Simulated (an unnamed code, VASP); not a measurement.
# GeCl (Cl-GeGe-Cl chair monolayer): VASP beside the unnamed code, part 2 of 2

Aim: how closely do two programs agree when they are given the same cell, functional and k mesh? Of the first pair: The structure shown is the start of the unnamed-code relaxation below; VASP solves that cell, so the two are compared at the walk's first step.

VASP 6.6.1 and the unnamed code.

So far: Set-up; the unnamed code: relaxation, PBE with D3(BJ); VASP: single point, PBE with D3(BJ), start cell, pair 1.

## Step 3: VASP: single point, PBE with D3(BJ), start cell, pair 1 (continued)

Level of this step: PBE with D3(BJ); plane waves and PAW (Cl, Ge_d) (VASP).

Numbers of over 12 decimals in the logs are rounded to 6 here.

From OUTCAR (step 3):

```text
ion  position               nearest neighbor table
   1  0.667  0.333  0.437-   3 2.22
   2  0.333  0.667  0.563-   4 2.22
   3  0.667  0.333  0.490-   1 2.22   4 2.42   4 2.42   4 2.42
   4  0.333  0.667  0.510-   2 2.22   3 2.42   3 2.42   3 2.42

  LATTYP: Found a hexagonal cell.
 ALAT       =     3.9600000000
 C/A-ratio  =    10.4646464646

 Subroutine GETGRP returns: Found 12 space group operations
 (whereof 12 operations were pure point group operations)

The static configuration has the point symmetry D_3d.

 Found     19 irreducible k-points:

   k-points           NKPTS =     19   k-points in BZ     NKDIM =     19   number of bands    NBANDS=     27

   dimension x,y,z NGX =    28 NGY =   28 NGZ =  280
   dimension x,y,z NGXF=    56 NGYF=   56 NGZF=  560

   ENCUT  =  410.0 eV  30.13 Ry    5.49 a.u.   6.54  6.54 68.42*2*pi/ulx,y,z

   NELECT =      42.0000    total number of electrons

 k-points in reciprocal lattice and weights: Automatic mesh
   0.00000000  0.00000000  0.00000000       0.007
   0.08333333  0.00000000  0.00000000       0.042
   0.16666667  0.00000000  0.00000000       0.042
   0.25000000  0.00000000  0.00000000       0.042
   0.33333333  0.00000000  0.00000000       0.042
   0.41666667 -0.00000000  0.00000000       0.042
   0.50000000  0.00000000  0.00000000       0.021
   0.08333333  0.08333333  0.00000000       0.042
   0.16666667  0.08333333  0.00000000       0.083
[...]
0.33333333  0.25000000  0.00000000       0.083
   0.33333333  0.33333333  0.00000000       0.014

 dipolmoment           0.000000      0.000000      0.000000 electrons x Angstroem

 average (electrostatic) potential at core
       1 -99.9283       2 -99.9283       3 -83.8311       4 -83.8311

 E-fermi :  -3.9598

 k-point     1 :       0.0000    0.0000    0.0000
  band No.  band energies     occupation
    ...
     17      -6.8537      2.00000
     18      -6.5786      2.00000
     19      -6.5786      2.00000
     20      -4.4611      1.99991
     21      -4.4611      1.99991
     22      -3.5025      0.00021
     23      -3.1084      0.00000
     24      -0.5597      0.00000
     25      -0.5597      0.00000
     26       0.7892      0.00000
    ...

 k-point     2 :       0.0833    0.0000    0.0000
  band No.  band energies     occupation
    ...
     17      -6.9021      2.00000
     18      -6.6621      2.00000
     19      -6.5935      2.00000
     20      -5.2419      2.00000
     21      -4.5944      1.99999
     22      -3.1174      0.00000
     23      -2.6224      0.00000
     24      -0.6159      0.00000
     25      -0.2749      0.00000
     26       0.8833      0.00000
    ...

 k-point     3 :       0.1667    0.0000    0.0000
  band No.  band energies     occupation
    ...
     17      -7.0325      2.00000
     18      -6.8757      2.00000
     19      -6.6361      2.00000
     20      -6.0667      2.00000
     21      -4.8862      2.00000
     22      -2.9333      0.00000
     23      -2.1403      0.00000
     24      -0.1611      0.00000
     25       0.4374      0.00000
     26       1.0576      0.00000
    ...

 Edisp (eV)   -0.66346

  Total       2.11149     2.11150    -3.83664    -0.00000     0.00000    -0.00000
  in kB       6.01118     6.01118   -10.92246    -0.00000     0.00000    -0.00000
  external pressure =        0.37 kB  Pullay stress =        0.00 kB

  energy-cutoff  :      410.00
  volume of cell :      562.78
      direct lattice vectors                 reciprocal lattice vectors
     3.960000000  0.000000000  0.000000000     0.252525253  0.145795505  0.000000000
    -1.980000000  3.429461000  0.000000000     0.000000000  0.291591011  0.000000000
     0.000000000  0.000000000 41.440000000     0.000000000  0.000000000  0.024131274

 POSITION                                       TOTAL-FORCE (eV/Angst)
 -----------------------------------------------------------------------------------
      1.98000      1.14315     18.10000         0.000000      0.000000      0.767424
     -0.00000      2.28631     23.34000        -0.000000      0.000000     -0.767424
      1.98000      1.14315     20.32000        -0.000000     -0.000000     -0.420850
     -0.00000      2.28631     21.12000        -0.000000      0.000000      0.420850
 -----------------------------------------------------------------------------------
    total drift:                                0.000000      0.000000      0.000000

  FREE ENERGIE OF THE ION-ELECTRON SYSTEM (eV)
  ---------------------------------------------------
  free  energy   TOTEN  =       -15.3709499886 eV

  energy  without entropy=      -15.3709483783  energy(sigma->0) =      -15.37094918

 vacuum level on the upper side and lower side of the slab         1.505         1.505

 total charge
# of ion       s       p       d       tot
------------------------------------------
    1        1.609   3.467   0.000   5.076
    2        1.609   3.467   0.000   5.076
    3        1.125   1.224  10.063  12.412
    4        1.125   1.224  10.063  12.412
--------------------------------------------------
tot          5.468   9.382  20.126  34.976

[... 3 further parts left out ...]
```

## Step 4: Side by side

Known differences besides the potentials themselves: the unnamed code cuts the interaction across the vacuum, VASP repeats the sheet with a dipole correction (LDIPOL); the cutoff is 420 eV in the unnamed code and 410 eV in VASP. Total energies have different zeros and are not compared.

Forces (eV/Å; atoms numbered as in POSCAR):

```tsv
atom	unnamed code x, y, z	VASP x, y, z
Cl1	0.000, 0.000, 0.734	0.000, 0.000, 0.767
Cl2	0.000, 0.000, -0.734	0.000, 0.000, -0.767
Ge3	0.000, 0.000, -0.401	0.000, 0.000, -0.421
Ge4	0.000, 0.000, 0.401	0.000, 0.000, 0.421
```

The forces differ by 16 meV/Å r.m.s., which is 4.4 % of the r.m.s. force of 0.357 eV/Å (both taken over all components). Where the cell holds vacuum, a pressure given here is an average over it and none of the material.

## Step 5: unnamed code: relaxation, PBE with D3(BJ)

This run makes the geometry at which the two programs are then compared.

The structure compared here is the end of the unnamed-code relaxation.

This is the run of step 2 again, met here at its other cell.

## Step 6: VASP: single point, PBE with D3(BJ), relaxed cell, pair 2

The same cell, functional, mesh and smearing now go to VASP, with its own data sets.

The input, INCAR:

```
SYSTEM = GeCl
PREC = Accurate
ENCUT = 410
EDIFF = 1E-06
NELM = 120
ISMEAR = -1
SIGMA = 0.05
LREAL = .FALSE.
ALGO = Normal
GGA = PE
IVDW = 12
NBANDS = 27
LORBIT = 11
LWAVE = .FALSE.
LCHARG = .FALSE.
ISIF = 2
LDIPOL = .TRUE.
IDIPOL = 3
DIPOL = 0.5 0.5 0.5
LVHAR = .TRUE.
LASPH = .TRUE.
GGA_COMPAT = .FALSE.
EFERMI = MIDGAP
NELMDL = -8
```

The input, POSCAR:

```
GeCl
1.0
    4.1480176464      0.0000000000      0.0000000000
   -2.0740088232      3.5922886571      0.0000000000
    0.0000000000      0.0000000000     41.4399999986
Cl Ge
2 2
Direct
    0.6666666667      0.3333333333      0.4390539469
    0.3333333333      0.6666666667      0.5609460531
    0.6666666667      0.3333333333      0.4916452971
    0.3333333333      0.6666666667      0.5083547029
```

The input, KPOINTS:

```
Automatic mesh
0
Gamma
12 12 1
0 0 0
```

The projector-augmented-wave data sets are Cl and Ge_d (PBE family, release 64).

The run is started by

```bash
$ mpirun -np 1 vasp_std
```

The program printed:

```text
[... set-up lines as in an earlier step ...]
 entering main loop
       N       E                     dE             d eps       ncg     rms          rms(c)
DAV:   1     0.303391686525E+03    0.30339E+03   -0.16712E+04  1210   0.118E+03
DAV:   2     0.401316308088E+02   -0.26326E+03   -0.25791E+03  1423   0.253E+02
DAV:   3    -0.130619088612E+02   -0.53194E+02   -0.52623E+02  1344   0.126E+02
DAV:   4    -0.151862585471E+02   -0.21243E+01   -0.21175E+01  1409   0.344E+01
[...]
DAV:  21    -0.149165777055E+02   -0.10789E-04   -0.22456E-07   950   0.282E-03    0.319E-04
DAV:  22    -0.149165814907E+02   -0.37853E-05   -0.68502E-08   956   0.180E-03    0.357E-04
DAV:  23    -0.149165823193E+02   -0.82859E-06   -0.15790E-08   776   0.107E-03
   1 F= -.15522517E+02 E0= -.15521987E+02  d E =-.106002E-02
```

From OUTCAR (step 6):

```text
 Edisp (eV)   -0.60593

  Total      -0.14371    -0.14371    -0.34699     0.00000     0.00000     0.00000
  in kB      -0.37287    -0.37287    -0.90033     0.00000     0.00000     0.00000
  external pressure =       -0.55 kB  Pullay stress =        0.00 kB

 POSITION                                       TOTAL-FORCE (eV/Angst)
 -----------------------------------------------------------------------------------
      2.07401      1.19743     18.19440        -0.000000      0.000000      0.044841
     -0.00000      2.39486     23.24560        -0.000000      0.000000     -0.044841
      2.07401      1.19743     20.37378         0.000000     -0.000000     -0.040524
     -0.00000      2.39486     21.06622        -0.000000      0.000000      0.040524
 -----------------------------------------------------------------------------------
    total drift:                                0.000000      0.000000      0.000000

  FREE ENERGIE OF THE ION-ELECTRON SYSTEM (eV)
  ---------------------------------------------------
  free  energy   TOTEN  =       -15.5225168919 eV

  energy  without entropy=      -15.5214568767  energy(sigma->0) =      -15.52198688

[... 1 part as in an earlier step ...]

[... 2 further parts left out ...]
[key lines of the parts left out:]
E-fermi :  -4.6510
```

## Step 7: Side by side

Both answers:

```tsv
quantity	unnamed code	VASP	difference
gap on the k mesh (eV)	0.164	0.177	-0.013
```

Forces (eV/Å; atoms numbered as in POSCAR):

```tsv
atom	unnamed code x, y, z	VASP x, y, z
Cl1	0.000, 0.000, 0.002	0.000, 0.000, 0.045
Cl2	0.000, 0.000, -0.002	0.000, 0.000, -0.045
Ge3	0.000, 0.000, -0.001	0.000, 0.000, -0.041
Ge4	0.000, 0.000, 0.001	0.000, 0.000, 0.041
```

The forces differ by 24 meV/Å r.m.s., where the r.m.s. force is 0.001 eV/Å in the unnamed code and 0.025 eV/Å in VASP: the atoms lie near their places of rest in the unnamed code, so a percentage would say little (all taken over all components). A gap on the mesh is an upper bound, since the band edges may lie between its points. Where the cell holds vacuum, a pressure given here is an average over it and none of the material.

## Step 8: Results

| Property | Result |
| --- | --- |
| r.m.s. force difference (single point, PBE with D3(BJ), start cell, pair 1) | 4.4 % of the r.m.s. force |
| r.m.s. force difference (single point, PBE with D3(BJ), relaxed cell, pair 2) | 24 meV/Å |

In words: The r.m.s. force difference is 24 meV/Å (single point, PBE with D3(BJ), relaxed cell, pair 2), beyond the 12 meV/Å picked in this series as the mark of a large difference. What causes the difference of the single point, PBE with D3(BJ), start cell, pair 1 pair stays open here. What causes the difference of the single point, PBE with D3(BJ), relaxed cell, pair 2 pair stays open here. How closely two codes agree says nothing of how well the functional describes the real material.

[Lines on the potential files, build, host, timing and source positions are cut from VASP's logs without a mark.]

[Logs are printed without paths, hosts, clocks, repeated set-up lines and the standing remarks that a program may print on its own settings, such as how far it seeks lower states.]

[Hosts, paths, dates, database ids (printed as entryN), source tags and the programs' standing remarks are cut or masked in the printed files.]

[VASP runs that did not converge can be left out without a line of their own.]
